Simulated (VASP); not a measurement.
## V on the W site in a supercell of W

How easily does V on the W site form in W? The host is relaxed first, then a supercell is run with and without the defect.

Program: VASP 6.6.1. Level of theory: PBEsol; plane waves and PAW (W), in the first sound run; inputs show where later runs differ. Results are calculated unless marked as measured.

### Step 1. The host crystal

It takes space group Im-3m (No. 229, cubic). The conventional cell has a = 3.160 Å, b = 3.160 Å, c = 3.160 Å, α = 90.00°, β = 90.00°, γ = 90.00°. W has 8 W at 2.74 Å nearest.

As a file:

```
W
1.0
    -1.58000    1.58000    1.58000
     1.58000   -1.58000    1.58000
     1.58000    1.58000   -1.58000
W
1
Direct
  0.00000 0.00000 0.00000
```

### Step 2. The host at zero pressure

First cell and atoms are relaxed at a raised cutoff, so that later runs start from this functional's own cell.

Contents of INCAR:

```
SYSTEM = W
PREC = Accurate
ENCUT = 350
EDIFF = 1E-06
NELM = 120
ISMEAR = 1
SIGMA = 0.15
LREAL = .FALSE.
ALGO = Normal
GGA = PS
NBANDS = 9
LASPH = .TRUE.
LORBIT = 11
LWAVE = .FALSE.
LCHARG = .FALSE.
KPAR = 8
IBRION = 2
NSW = 40
ISIF = 3
EDIFFG = -0.02
POTIM = 0.4
```

Contents of POSCAR:

```
W
1.0
   -1.5800000000      1.5800000000      1.5800000000
    1.5800000000     -1.5800000000      1.5800000000
    1.5800000000      1.5800000000     -1.5800000000
W
1
Direct
    0.0000000000      0.0000000000      0.0000000000
```

Contents of KPOINTS:

```
Automatic mesh
0
Gamma
15 15 15
0 0 0
```

The projector-augmented-wave data sets are W (PBE family, release 64).

Run with:

```bash
$ mpirun -np 8 vasp_std
```

What it wrote:

```text
[banner, memory and clock lines left out]
running    8 mpi-ranks, on    1 nodes
 distrk:  each k-point on    1 cores,    8 groups
 distr:  one band on    1 cores,    1 groups

 POSCAR found type information on POSCAR W
 POSCAR found :  1 types and       1 ions
|                                                                             |
|           W    W    AA    RRRRR   N    N  II  N    N   GGGG   !!!           |
|           W    W   A  A   R    R  NN   N  II  NN   N  G    G  !!!           |
|           W    W  A    A  R    R  N N  N  II  N N  N  G       !!!           |
|           W WW W  AAAAAA  RRRRR   N  N N  II  N  N N  G  GGG   !            |
|           WW  WW  A    A  R   R   N   NN  II  N   NN  G    G                |
|           W    W  A    A  R    R  N    N  II  N    N   GGGG   !!!           |
|                                                                             |
|     For optimal performance we recommend to set                             |
|       NCORE = 2 up to number-of-cores-per-socket                            |
|     NCORE specifies how many cores store one orbital (NPAR=cpu/NCORE).      |
|     This setting can greatly improve the performance of VASP for DFT.       |
|     The default, NCORE=1 might be grossly inefficient on modern             |
|     multi-core architectures or massively parallel machines. Do your        |
|     Unfortunately you need to use the default for GW and RPA                |
|     calculations (for HF NCORE is supported but not extensively tested      |
|     yet).                                                                   |
|                                                                             |

|                                                                             |
|               ----> ADVICE to this user running VASP <----                  |
|                                                                             |
|     You enforced a specific xc type in the INCAR file but a different       |
|     [... a line on the potential file left out ...]
|     I HOPE YOU KNOW WHAT YOU ARE DOING!                                     |
|                                                                             |

 LDA part: xc-table for (Slater+PW92), standard interpolation
 POSCAR, INCAR and KPOINTS ok, starting setup
 FFT: planning ... GRIDC
 FFT: planning ... GRID_SOFT
 FFT: planning ... GRID
 WAVECAR not read
 entering main loop
       N       E                     dE             d eps       ncg     rms          rms(c)
DAV:   1     0.676965623380E+00    0.67697E+00   -0.23790E+03  2208   0.403E+02
DAV:   2    -0.143672460148E+02   -0.15044E+02   -0.14414E+02  2559   0.109E+02
DAV:   3    -0.146078304464E+02   -0.24058E+00   -0.24021E+00  2511   0.109E+01
DAV:   4    -0.146084250194E+02   -0.59457E-03   -0.59455E-03  2450   0.592E-01
DAV:   5    -0.146084263974E+02   -0.13780E-05   -0.13785E-05  2519   0.262E-02    0.217E+01
DAV:   6    -0.140847015528E+02    0.52372E+00   -0.39516E-01  2350   0.396E+00    0.107E+01
DAV:   7    -0.138819873037E+02    0.20271E+00   -0.45951E-01  2441   0.414E+00    0.290E-01
DAV:   8    -0.138798702500E+02    0.21171E-02   -0.23551E-03  2335   0.353E-01    0.115E-01
DAV:   9    -0.138796855764E+02    0.18467E-03   -0.16129E-04  2632   0.598E-02    0.139E-02
DAV:  10    -0.138796859757E+02   -0.39933E-06   -0.98252E-06  2445   0.216E-02
   1 F= -.13879686E+02 E0= -.13880062E+02  d E =-.138797E+02
 curvature:   0.00 expect dE= 0.000E+00 dE for cont linesearch  0.000E+00
 trial: gam= 0.00000 g(F)=  0.762E-64 g(S)=  0.301E-01 ort = 0.000E+00 (trialstep = 0.100E+01)
 search vector abs. value=  0.301E-01
 bond charge predicted
       N       E                     dE             d eps       ncg     rms          rms(c)
DAV:   1    -0.138721383356E+02    0.75472E-02   -0.11965E+00  2175   0.797E+00    0.334E+00
DAV:   2    -0.138560927386E+02    0.16046E-01   -0.14153E-02  2460   0.857E-01    0.148E+00
DAV:   3    -0.138509285999E+02    0.51641E-02   -0.12100E-02  2804   0.698E-01    0.363E-02
DAV:   4    -0.138509789909E+02   -0.50391E-04   -0.84231E-05  2413   0.602E-02    0.253E-02
DAV:   5    -0.138510174324E+02   -0.38442E-04   -0.70088E-05  2507   0.405E-02    0.501E-03
DAV:   6    -0.138510174242E+02    0.82010E-08   -0.59954E-07  2036   0.605E-03
   2 F= -.13851017E+02 E0= -.13851112E+02  d E =0.286686E-01
 trial-energy change:    0.028669  1 .order    0.029530   -0.030085    0.089145
 step:   0.2607(harm=  0.2523)  dis= 0.00000  next Energy=   -13.883623 (dE=-0.394E-02)
 bond charge predicted
       N       E                     dE             d eps       ncg     rms          rms(c)
DAV:   1    -0.138950713517E+02   -0.44054E-01   -0.63414E-01  2174   0.563E+00    0.248E+00
DAV:   2    -0.138863512380E+02    0.87201E-02   -0.85702E-03  2445   0.686E-01    0.110E+00
DAV:   3    -0.138836795805E+02    0.26717E-02   -0.64332E-03  2784   0.496E-01    0.238E-02
DAV:   4    -0.138836918016E+02   -0.12221E-04   -0.41698E-05  2387   0.427E-02    0.122E-02
DAV:   5    -0.138837067198E+02   -0.14918E-04   -0.45448E-05  2440   0.311E-02    0.378E-03
DAV:   6    -0.138837069094E+02   -0.18960E-06   -0.29135E-07  1637   0.438E-03
   3 F= -.13883707E+02 E0= -.13884021E+02  d E =-.402093E-02
 curvature:  -0.13 expect dE=-0.909E-06 dE for cont linesearch -0.909E-06
 trial: gam=-0.01524 g(F)=  0.509E-64 g(S)=  0.721E-05 ort = 0.466E-03 (trialstep = 0.852E+00)
 search vector abs. value=  0.183E-08
 reached required accuracy - stopping structural energy minimisation
```

It took 16 s on 8 MPI ranks of AMD EPYC 7R43, shared host; peak memory 0.71 GiB; 1.9 min of CPU time.

The logs omit lines about the potential files and the build; timing stands in the text.

From OUTCAR (step 2):

```text
ion  position               nearest neighbor table
   1  0.000  0.000  0.000-

  LATTYP: Found a body centered cubic cell.
 ALAT       =     3.1600000000

 Subroutine GETGRP returns: Found 48 space group operations
 (whereof 48 operations were pure point group operations)

The static configuration has the point symmetry O_h .

 Found    120 irreducible k-points:

   k-points           NKPTS =    120   k-points in BZ     NKDIM =    120   number of bands    NBANDS=      9

   dimension x,y,z NGX =    18 NGY =   18 NGZ =   18
   dimension x,y,z NGXF=    36 NGYF=   36 NGZF=   36

   ENCUT  =  350.0 eV  25.72 Ry    5.07 a.u.   4.17  4.17  4.17*2*pi/ulx,y,z

   NELECT =       6.0000    total number of electrons

 k-points in reciprocal lattice and weights: Automatic mesh
   0.00000000  0.00000000  0.00000000       0.000
   0.06666667  0.00000000  0.00000000       0.004
   0.13333333  0.00000000  0.00000000       0.004
   0.20000000  0.00000000  0.00000000       0.004
   0.26666667  0.00000000  0.00000000       0.004
   0.33333333  0.00000000  0.00000000       0.004
   0.40000000  0.00000000  0.00000000       0.004
   0.46666667  0.00000000  0.00000000       0.004
   0.06666667  0.06666667  0.00000000       0.007
[...]
-0.46666667 -0.46666667  0.40000000       0.002
  -0.46666667  0.46666667  0.46666667       0.002

 average (electrostatic) potential at core
       1 -37.4596

 E-fermi :   7.8560

 k-point     1 :       0.0000    0.0000    0.0000
  band No.  band energies     occupation
      1      -1.8731      2.00000
      2       6.5897      2.00000
      3       6.5897      2.00000
      4       6.5897      2.00000
      5      10.1332     -0.00000
      6      10.1332     -0.00000
      7      23.2180      0.00000
      8      23.2180      0.00000
      9      23.2180      0.00000

 k-point     2 :       0.0667    0.0000    0.0000
  band No.  band energies     occupation
      1      -1.6585      2.00000
      2       6.4567      2.00000
      3       6.5600      2.00000
      4       6.8045      2.00000
      5       9.9258     -0.00000
      6      10.1368     -0.00000
      7      23.4034      0.00000
      8      23.5927      0.00000
      9      23.7513      0.00000

 k-point     3 :       0.1333    0.0000    0.0000
  band No.  band energies     occupation
      1      -1.0476      2.00000
      2       6.1013      2.00000
      3       6.4187      2.00000
      4       7.4398      2.00062
      5       9.5472     -0.00000
      6      10.1618     -0.00000
      7      23.8120      0.00000
      8      24.6692      0.00000
      9      24.9913      0.00000

  Total       -0.0078909     -0.0078909     -0.0078909      0.0000000      0.0000000     -0.0000000
  in kB       -0.8137741     -0.8137741     -0.8137741      0.0000000      0.0000000     -0.0000000
  external PRESSURE =      -0.8137741 kB  Pullay stress =       0.0000000 kB

  energy-cutoff  :      350.00
  volume of cell :       15.54
      direct lattice vectors                 reciprocal lattice vectors
    -1.571896950  1.571896950  1.571896950     0.000000000  0.318087009  0.318087009
     1.571896950 -1.571896950  1.571896950     0.318087009  0.000000000  0.318087009
     1.571896950  1.571896950 -1.571896950     0.318087009  0.318087009  0.000000000

 POSITION                                       TOTAL-FORCE (eV/Angst)
 -----------------------------------------------------------------------------------
      0.00000      0.00000      0.00000        -0.000000     -0.000000      0.000000
 -----------------------------------------------------------------------------------
    total drift:                                0.000000     -0.000000      0.000000

  FREE ENERGIE OF THE ION-ELECTRON SYSTEM (eV)
  ---------------------------------------------------
  free  energy   TOTEN  =       -13.8837069094 eV

  energy  without entropy=      -13.8846487271  energy(sigma->0) =      -13.88402085

 reached required accuracy - stopping structural energy minimisation

 total charge
# of ion       s       p       d       tot
------------------------------------------
    1        0.682   0.745   4.228   5.655

[... 3 further parts left out ...]
```

CONTCAR:

```
W
   1.00000000000000
    -1.5718969498685935    1.5718969498685935    1.5718969498685935
     1.5718969498685935   -1.5718969498685935    1.5718969498685935
     1.5718969498685935    1.5718969498685935   -1.5718969498685935
  W
     1
Direct
     0.0000000000000000    0.0000000000000000    0.0000000000000000
```

The PAW data sets were made with PBE, which is usual practice but a small mismatch for other functionals. The data set W keeps the semicore shell frozen, which is cheaper and a little less accurate. The run keeps the 48 symmetry operations of its start, so it cannot find a distortion of lower symmetry.

Relaxation path:

```
step  energy less that of the first step (eV)  largest force (eV/Å)  pressure (GPa)  volume (Å³)
   1                                   0.0000                0.0000           -5.18        15.78
   2                                   0.0287                0.0000           16.28        14.86
   3                                  -0.0040                0.0000           -0.08        15.54
```

```
conventional cell, symmetrised  before  after  change
                         a (Å)   3.160  3.144  -0.5 %
                         b (Å)   3.160  3.144  -0.5 %
                         c (Å)   3.160  3.144  -0.5 %
              volume (Å³/atom)   15.78  15.54  -1.5 %
```

The relaxed structure:

```xyz
1
Lattice="-1.5719 1.5719 1.5719 1.5719 -1.5719 1.5719 1.5719 1.5719 -1.5719" Properties=species:S:1:pos:R:3 pbc="T T T"
W     0.0000    0.0000    0.0000
```

This step gave:

```
electronic cycles       : 22
electrons               : 6
free energy (TOTEN)     : -13.88 eV
energy at zero smearing : -13.88 eV
Fermi energy            : 7.856 eV
metallic                : yes
```

The run ended after 3 ionic steps, 0.004 eV below its first step, once forces and stress met EDIFFG = -0.02.

[end of part 1 of 4]

[Lines on the potential files, build, host, timing and source positions are cut from VASP's logs without a mark.]

[Logs are printed without paths, hosts, clocks, repeated set-up lines and the standing remarks that a program may print on its own settings, such as how far it seeks lower states.]

[Hosts, paths, dates, database ids (printed as entryN), source tags and the programs' standing remarks are cut or masked in the printed files.]

[Runs that stopped without an error message from VASP are left out.]

[In band tables of VASP the shares of atoms and orbitals are scaled to a sum of 1 inside the atoms' spheres.]
